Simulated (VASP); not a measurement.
A 62-atom supercell of NaCl (rock salt) holds Na vacancy with a neighbouring Cl vacancy in charge state -1. It is relaxed twice, with the total moment held at 1 and at 3 μB. Calculation: PBE GGA, VASP's PBE PAW potentials (set 64) (plane waves; VASP). Settings: PREC = Normal, LREAL = Auto, ISYM = 0, NELECT = 435.0, EDIFF = 1E-5, 400 eV cut-off, 1×1×1 Γ-centred mesh, Gaussian smearing of 0.050 eV, potentials Na_pv Cl.

The cell is charged, with a uniform compensating background. The supercell is sampled at Γ alone, which is coarse: total energies, pressure and levels can be off, energies of defects by several tenths of an eV.

**Question.** Which spin state lies lower, and by how much?

**Answer.** The state with 1 μB lies lower, by 5.33 eV.

The cell is a supercell with a defect, built from NaCl (rock salt).
